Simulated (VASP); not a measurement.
# Driving VASP from ASE on YS, part 3 of 4

Do ASE scripts that read YS from different structure formats give one answer, and do several routes find one equilibrium volume? All runs use r2SCAN. Left out of this account: 1 further run (self-consistent run: a reference on another mesh). The start is a cell from a database of measured crystal structures.

VASP 6.6.1, plane waves and PAW; the level of theory is named at each step.

So far. Step 2 (Self-consistent run (r2SCAN, through ASE)): The pressure is 2.07 GPa and the largest force 0.000 eV/Å, so the cell is not at a minimum at these settings. Step 3 (Self-consistent run (r2SCAN, through ASE), try 2): The energy lies -12.72 meV an atom from the first script, since this cell and mesh sample the zone at other points.

### Step 4. Relaxing cell and atoms (r2SCAN, through ASE)

Level of this step: r2SCAN; plane waves and PAW (Y_sv, S) (VASP).

System of this step: YS. Symmetry: Fm-3m, No. 225, cubic system. Conventional cell: a = 5.487 Å, b = 5.487 Å, c = 5.487 Å, α = 90.00°, β = 90.00°, γ = 90.00°. Nearest to Y lie 6 S at 2.74 Å. S has 6 Y at 2.74 Å nearest. Farther neighbours and most contacts between anions are not listed.

Properties are meant for the cell that this level of theory prefers, so cell and atoms are relaxed first (ISIF = 3) until forces and stress are small; EDIFFG sets the threshold.

The input, run.py:

```python
import numpy as np
from ase.calculators.vasp import Vasp
from ase import Atoms

atoms = Atoms(['Y', 'S'],
              cell=[[0.0, 2.74365, 2.74365], [2.74365, 0.0, 2.74365], [2.74365, 2.74365, 0.0]],
              scaled_positions=[[0.5, 0.5, 0.5], [0.0, 0.0, 0.0]],
              pbc=True)

calc = Vasp(
    xc='r2scan',
    pp='PBE',
    prec='Accurate',
    encut=400,
    ediff=1e-06,
    nelm=100,
    ismear=-1,
    sigma=0.05,
    lreal=False,
    algo='Normal',
    lasph=True,
    nbands=14,
    lorbit=11,
    lwave=False,
    lcharg=False,
    kpar=2,
    ibrion=2,
    nsw=60,
    isif=3,
    ediffg=-0.01,
    pp_version='64',
    setups={'Y': '_sv', 'S': ''},
    kpts=(12, 12, 12),
    gamma=True,
    txt='vasp.out',
)
atoms.calc = calc

print("energy (eV):", round(atoms.get_potential_energy(), 6))
print("Fermi level (eV):", round(calc.get_fermi_level(), 4))
print("forces (eV/A):")
print(np.round(atoms.get_forces(), 4))
print("stress (GPa, Voigt, tension positive):", np.round(atoms.get_stress() * 160.21766, 3))
print("cell (A, degrees):", np.round(atoms.cell.cellpar(), 4))
print("volume (A^3):", round(atoms.get_volume(), 4))
print("positions:")
print(np.round(atoms.get_scaled_positions(), 5))
```

Potentials, in the order of the species: Y_sv and S (PBE family, release 64).

Launch:

```console
$ export ASE_VASP_COMMAND="mpirun -np 2 vasp_std"
$ python run.py
```

The log of the run:

```text
energy (eV): -32.83865
Fermi level (eV): 7.0043
forces (eV/A):
[[-0.  0. -0.]
 [ 0. -0.  0.]]
stress (GPa, Voigt, tension positive): [-0.007 -0.007 -0.007 -0.    -0.     0.   ]
cell (A, degrees): [ 3.9057  3.9057  3.9057 60.     60.     60.    ]
volume (A^3): 42.1289
positions:
[[0.5 0.5 0.5]
 [0.  0.  0. ]]
```

Run time: 1.9 min. Hardware: 2 MPI ranks of Intel Xeon Platinum 8488C (Sapphire Rapids), shared host; peak memory 0.37 GiB; 3.7 min of CPU time.

The INCAR that ASE wrote:

```
ENCUT = 400.000000
SIGMA = 0.050000
EDIFF = 1.00e-06
EDIFFG = -1.00e-02
ALGO = Normal
METAGGA = R2SCAN
PREC = Accurate
IBRION = 2
ISIF = 3
ISMEAR = -1
KPAR = 2
LORBIT = 11
NBANDS = 14
NELM = 100
NSW = 60
LASPH = .TRUE.
LCHARG = .FALSE.
LWAVE = .FALSE.
LREAL = .FALSE.
```

ASE turned this into the KPOINTS:

```
KPOINTS created by Atomic Simulation Environment
0
Gamma
12 12 12
0 0 0
```

vasp.out:

```text
[banner, memory and clock lines left out]
running    2 mpi-ranks, on    1 nodes
 distrk:  each k-point on    1 cores,    2 groups
 distr:  one band on    1 cores,    1 groups

 POSCAR found type information on POSCAR Y S
 POSCAR found :  2 types and       2 ions
 [... a notice as in an earlier step ...]

 LDA part: xc-table for (None), standard interpolation
 POSCAR, INCAR and KPOINTS ok, starting setup
 FFT: planning ... GRIDC
 FFT: planning ... GRID_SOFT
 FFT: planning ... GRID
 WAVECAR not read
 entering main loop
       N       E                     dE             d eps       ncg     rms          rms(c)
[... 13 cycles as in an earlier step ...]
   1 F= -.32836240E+02 E0= -.32833600E+02  d E =-.328362E+02
 curvature:   0.00 expect dE= 0.000E+00 dE for cont linesearch  0.000E+00
 trial: gam= 0.00000 g(F)=  0.395E-59 g(S)=  0.206E-01 ort = 0.000E+00 (trialstep = 0.100E+01)
 search vector abs. value=  0.206E-01
 bond charge predicted
       N       E                     dE             d eps       ncg     rms          rms(c)
DAV:   1    -0.329412128804E+02   -0.10497E+00   -0.23815E+00  2708   0.116E+01    0.295E+00
DAV:   2    -0.328639335008E+02    0.77279E-01   -0.23991E-01  2578   0.370E+00    0.150E+00
DAV:   3    -0.328341039425E+02    0.29830E-01   -0.14239E-01  3264   0.239E+00    0.133E+00
DAV:   4    -0.328348258899E+02   -0.72195E-03   -0.45636E-03  2334   0.551E-01    0.926E-01
DAV:   5    -0.328369220549E+02   -0.20962E-02   -0.34001E-03  3256   0.253E-01    0.104E-01
DAV:   6    -0.328368783372E+02    0.43718E-04   -0.14105E-04  2458   0.858E-02    0.713E-02
DAV:   7    -0.328369298880E+02   -0.51551E-04   -0.41592E-05  3610   0.368E-02    0.301E-02
DAV:   8    -0.328369292423E+02    0.64578E-06   -0.11008E-05  2658   0.237E-02    0.947E-03
DAV:   9    -0.328369294662E+02   -0.22395E-06   -0.29435E-07  1248   0.470E-03
   2 F= -.32836929E+02 E0= -.32834043E+02  d E =-.689073E-03
 trial-energy change:   -0.000689  1 .order   -0.001073   -0.020571    0.018425
 step:   0.5128(harm=  0.5275)  dis= 0.00000  next Energy=   -32.841463 (dE=-0.522E-02)
 bond charge predicted
       N       E                     dE             d eps       ncg     rms          rms(c)
DAV:   1    -0.328670946024E+02   -0.30165E-01   -0.57502E-01  2666   0.568E+00    0.151E+00
DAV:   2    -0.328476065679E+02    0.19488E-01   -0.54428E-02  2438   0.185E+00    0.706E-01
DAV:   3    -0.328406725340E+02    0.69340E-02   -0.31896E-02  3242   0.114E+00    0.621E-01
DAV:   4    -0.328408778363E+02   -0.20530E-03   -0.88519E-04  2364   0.245E-01    0.444E-01
DAV:   5    -0.328414063663E+02   -0.52853E-03   -0.88868E-04  3204   0.121E-01    0.521E-02
DAV:   6    -0.328413938348E+02    0.12531E-04   -0.31838E-05  2702   0.407E-02    0.355E-02
DAV:   7    -0.328414147579E+02   -0.20923E-04   -0.12381E-05  3392   0.195E-02    0.124E-02
DAV:   8    -0.328414160700E+02   -0.13121E-05   -0.24558E-06  2124   0.103E-02    0.322E-03
DAV:   9    -0.328414161669E+02   -0.96897E-07   -0.75319E-08  1086   0.256E-03
   3 F= -.32841416E+02 E0= -.32838650E+02  d E =-.517577E-02
 curvature:  -0.26 expect dE=-0.731E-07 dE for cont linesearch -0.731E-07
 trial: gam=-0.00366 g(F)=  0.264E-59 g(S)=  0.277E-06 ort = 0.756E-04 (trialstep = 0.903E+00)
 search vector abs. value=  0.104E-09
 reached required accuracy - stopping structural energy minimisation
```

Parts of OUTCAR (step 4):

```text
The static configuration has the point symmetry O_h .

 Found     72 irreducible k-points:

   NELECT =      17.0000    total number of electrons

 E-fermi :   7.0043

 k-point     1 :       0.0000    0.0000    0.0000
  band No.  band energies     occupation
    ...
      7       3.0416      2.00000
      8       3.0416      2.00000
      9       6.8047      1.96377
     10       6.8047      1.96376
     11       6.8047      1.96376
     12       7.6634      0.00000
     13       7.6634      0.00000
     14       8.5308      0.00000

 k-point     2 :       0.0833    0.0000    0.0000
  band No.  band energies     occupation
    ...
      7       2.8521      2.00000
      8       2.8521      2.00000
      9       6.8909      1.81240
     10       6.9482      1.50919
     11       6.9482      1.50916
     12       7.9770      0.00000
     13       7.9770      0.00000
     14       8.8895      0.00000

  Total        0.0019582      0.0019582      0.0019582      0.0000000      0.0000000      0.0000000
  in kB        0.0744720      0.0744720      0.0744720      0.0000000      0.0000000      0.0000000
  external PRESSURE =       0.0744720 kB  Pullay stress =       0.0000000 kB

  energy-cutoff  :      400.00
  volume of cell :       42.13
      direct lattice vectors                 reciprocal lattice vectors
     0.000000000  2.761742915  2.761742915    -0.181045092  0.181045092  0.181045092
     2.761742915 -0.000000000  2.761742915     0.181045092 -0.181045092  0.181045092
     2.761742915  2.761742915 -0.000000000     0.181045092  0.181045092 -0.181045092

 POSITION                                       TOTAL-FORCE (eV/Angst)
 -----------------------------------------------------------------------------------
      2.76174      2.76174      2.76174        -0.000000      0.000000     -0.000000
      0.00000      0.00000     -0.00000         0.000000     -0.000000      0.000000
 -----------------------------------------------------------------------------------
    total drift:                                0.000000      0.000000      0.000000

  FREE ENERGIE OF THE ION-ELECTRON SYSTEM (eV)
  ---------------------------------------------------
  free  energy   TOTEN  =       -32.8414161669 eV

  energy  without entropy=      -32.8358829156  energy(sigma->0) =      -32.83864954

 reached required accuracy - stopping structural energy minimisation

 total charge
# of ion       s       p       d       f       tot
--------------------------------------------------
    1        2.136   6.312   1.074   0.062   9.584
    2        1.300   2.501   0.000   0.000   3.801
--------------------------------------------------
tot          3.437   8.813   1.074   0.062  13.385

[... 7 parts as in an earlier step ...]

[... 5 further parts left out ...]
```

The run keeps the 48 symmetry operations of its start, so it cannot find a distortion of lower symmetry.

The steps of the relaxation:

| step | energy less that of the first step (eV) | largest force (eV/Å) | pressure (GPa) | volume (Å³) |
| --- | --- | --- | --- | --- |
| 1 | 0.0000 | 0.0000 | 2.07 | 41.31 |
| 2 | -0.0007 | 0.0000 | -1.78 | 42.92 |
| 3 | -0.0052 | 0.0000 | 0.01 | 42.13 |

| conventional cell, symmetrised | before | after | change |
| --- | --- | --- | --- |
| a (Å) | 5.487 | 5.523 | +0.7 % |
| b (Å) | 5.487 | 5.523 | +0.7 % |
| c (Å) | 5.487 | 5.523 | +0.7 % |
| volume (Å³/atom) | 20.65 | 21.06 | +2.0 % |

The relaxed structure:

```xyz
2
Lattice="0.0000 2.7617 2.7617 2.7617 0.0000 2.7617 2.7617 2.7617 0.0000" Properties=species:S:1:pos:R:3 pbc="T T T"
Y     2.7617    2.7617    2.7617
S     0.0000    0.0000    0.0000
```

Numbers from this step:

```
electrons                       : 17
bands                           : 14
irreducible k-points            : 72
free energy (TOTEN)             : -32.84 eV
energy at zero smearing         : -32.84 eV
Fermi energy                    : 7.004 eV
pressure                        : 0.007447 GPa
SCF cycles over all ionic steps : 31
```

It ends with forces that vanish by symmetry and a pressure of 0.01 GPa.

### Step 5. Equation of state by an ASE loop (r2SCAN)

An ASE loop scales the volume and fits the energies, which gives the bulk modulus from energies alone.

The input, run.py:

```python
import numpy as np
from ase.calculators.vasp import Vasp
from ase.io import read
from ase.eos import EquationOfState
from ase.units import GPa

atoms = read('YS.cif')

calc = Vasp(
    xc='r2scan',
    pp='PBE',
    prec='Accurate',
    encut=400,
    ediff=1e-06,
    nelm=100,
    ismear=-1,
    sigma=0.05,
    lreal=False,
    algo='Normal',
    lasph=True,
    nbands=14,
    lorbit=11,
    lwave=False,
    lcharg=False,
    kpar=2,
    isif=2,
    pp_version='64',
    setups={'Y': '_sv', 'S': ''},
    kpts=(12, 12, 12),
    gamma=True,
    txt='vasp.out',
)
atoms.calc = calc

cell, volumes, energies = atoms.get_cell(), [], []
for x in [0.94, 0.96, 0.98, 1.0, 1.02, 1.04, 1.06]:
    atoms.set_cell(cell * x ** (1 / 3), scale_atoms=True)
    volumes.append(atoms.get_volume())
    energies.append(atoms.get_potential_energy())
    print(f"{x:.2f}  V = {volumes[-1]:.4f} A^3  E = {energies[-1]:.6f} eV")
v0, e0, b0 = EquationOfState(volumes, energies, eos="birchmurnaghan").fit()
print(f"V0 = {v0:.4f} A^3  E0 = {e0:.6f} eV  B0 = {b0 / GPa:.2f} GPa")
```

The input, YS.cif:

```cif
data_YS
_cell_length_a 3.88010704
_cell_length_b 3.88010704
_cell_length_c 3.88010704
_cell_angle_alpha 60.00000000
_cell_angle_beta 60.00000000
_cell_angle_gamma 60.00000000
_space_group_name_H-M_alt 'P1'
_space_group_name_Hall 'P 1'
_space_group_IT_number 1
loop_
_space_group_symop_operation_xyz
'x,y,z'
loop_
_atom_site_label
_atom_site_type_symbol
_atom_site_symmetry_multiplicity
_atom_site_Wyckoff_symbol
_atom_site_fract_x
_atom_site_fract_y
_atom_site_fract_z
_atom_site_occupancy
Y1 Y 1 a 0.5000000000 0.5000000000 0.5000000000 1
S1 S 1 a 0.0000000000 0.0000000000 0.0000000000 1
```

The log of the run:

```text
0.94  V = 38.8279 A^3  E = -32.745251 eV
0.96  V = 39.6540 A^3  E = -32.788074 eV
0.98  V = 40.4802 A^3  E = -32.817067 eV
1.00  V = 41.3063 A^3  E = -32.833605 eV
1.02  V = 42.1324 A^3  E = -32.838941 eV
1.04  V = 42.9585 A^3  E = -32.834173 eV
1.06  V = 43.7847 A^3  E = -32.820311 eV
V0 = 42.1413 A^3  E0 = -32.838940 eV  B0 = 99.68 GPa
```

Elapsed: 5.1 min, on 2 MPI ranks; peak memory 0.36 GiB; 9.9 min of CPU time.

The INCAR that ASE wrote:

```
ENCUT = 400.000000
SIGMA = 0.050000
EDIFF = 1.00e-06
ALGO = Normal
METAGGA = R2SCAN
PREC = Accurate
ISIF = 2
ISMEAR = -1
KPAR = 2
LORBIT = 11
NBANDS = 14
NELM = 100
LASPH = .TRUE.
LCHARG = .FALSE.
LWAVE = .FALSE.
LREAL = .FALSE.
```

ASE turned this into the KPOINTS:

```
KPOINTS created by Atomic Simulation Environment
0
Gamma
12 12 12
0 0 0
```

vasp.out (the last of its runs):

```text
[banner, memory and clock lines left out]
running    2 mpi-ranks, on    1 nodes
 distrk:  each k-point on    1 cores,    2 groups
 distr:  one band on    1 cores,    1 groups

 POSCAR found type information on POSCAR Y S
 POSCAR found :  2 types and       2 ions
 [... a notice as in an earlier step ...]

 LDA part: xc-table for (None), standard interpolation
 POSCAR, INCAR and KPOINTS ok, starting setup
 FFT: planning ... GRIDC
 FFT: planning ... GRID_SOFT
 FFT: planning ... GRID
 WAVECAR not read
 WARNING: random wavefunctions but no delay for mixing, default for NELMDL
 entering main loop
       N       E                     dE             d eps       ncg     rms          rms(c)
DAV:   1     0.299551828101E+02    0.29955E+02   -0.70893E+03  2016   0.918E+02
DAV:   2    -0.335884341035E+02   -0.63544E+02   -0.60419E+02  2752   0.207E+02
DAV:   3    -0.376987509606E+02   -0.41103E+01   -0.40786E+01  3448   0.392E+01
DAV:   4    -0.377769627670E+02   -0.78212E-01   -0.78119E-01  2292   0.511E+00
DAV:   5    -0.377784024185E+02   -0.14397E-02   -0.14390E-02  2830   0.597E-01    0.241E+01
DAV:   6    -0.328809961241E+02    0.48974E+01   -0.23843E+00  2846   0.115E+01    0.165E+01
DAV:   7    -0.328575300036E+02    0.23466E-01   -0.10580E+00  2466   0.711E+00    0.601E+00
DAV:   8    -0.328232380838E+02    0.34292E-01   -0.13515E-01  2324   0.254E+00    0.841E-01
DAV:   9    -0.328232112801E+02    0.26804E-04   -0.91144E-03  2660   0.735E-01    0.265E-01
DAV:  10    -0.328232612138E+02   -0.49934E-04   -0.33998E-04  2628   0.131E-01    0.130E-01
DAV:  11    -0.328233284458E+02   -0.67232E-04   -0.99431E-05  2564   0.980E-02    0.287E-02
DAV:  12    -0.328233280825E+02    0.36329E-06   -0.33220E-06  2340   0.130E-02
   1 F= -.32823328E+02 E0= -.32820311E+02  d E =-.603408E-02
```

OUTCAR, selected parts (step 5):

```text
   ENCUT  =  400.0 eV  29.40 Ry    5.42 a.u.   6.45  6.45  6.45*2*pi/ulx,y,z

   NELECT =      17.0000    total number of electrons

 E-fermi :   6.7266

 k-point     1 :       0.0000    0.0000    0.0000
  band No.  band energies     occupation
    ...
      7       2.7491      2.00000
      8       2.7491      2.00000
      9       6.5465      1.94691
     10       6.5465      1.94691
     11       6.5465      1.94690
     12       7.3692      0.00001
     13       7.3692      0.00001
     14       7.9439      0.00000

  Total       -0.9681516     -0.9681516     -0.9681516     -0.0000000      0.0000000      0.0000000
  in kB      -35.4268028    -35.4268028    -35.4268028     -0.0000000      0.0000000      0.0000000
  external PRESSURE =     -35.4268028 kB  Pullay stress =       0.0000000 kB

 POSITION                                       TOTAL-FORCE (eV/Angst)
 -----------------------------------------------------------------------------------
      3.95621      2.28412      1.61511        -0.000000      0.000000      0.000000
      0.00000      0.00000      0.00000         0.000000     -0.000000      0.000000
 -----------------------------------------------------------------------------------
    total drift:                                0.000000      0.000000      0.000000

  FREE ENERGIE OF THE ION-ELECTRON SYSTEM (eV)
  ---------------------------------------------------
  free  energy   TOTEN  =       -32.8233280825 eV

  energy  without entropy=      -32.8172940057  energy(sigma->0) =      -32.82031104

[... 3 parts as in an earlier step ...]

[... 13 further parts left out ...]
```

Numbers from this step:

```yaml
bulk_modulus: 99.68 GPa
equilibrium_volume_of_the_fit: 21.07 Å³/atom
```

The fitted volume lies +0.03 % from the relaxed one.

[end of part 3 of 4]

[Lines on the potential files, build, host, timing and source positions are cut from VASP's logs without a mark.]

[Logs are printed without paths, hosts, clocks, repeated set-up lines and the standing remarks that a program may print on its own settings, such as how far it seeks lower states.]

[Hosts, paths, dates, database ids (printed as entryN), source tags and the programs' standing remarks are cut or masked in the printed files.]

[A measured line is paired with the nearest computed mode of its activity, which favours agreement.]

[In band tables of VASP the shares of atoms and orbitals are scaled to a sum of 1 inside the atoms' spheres.]
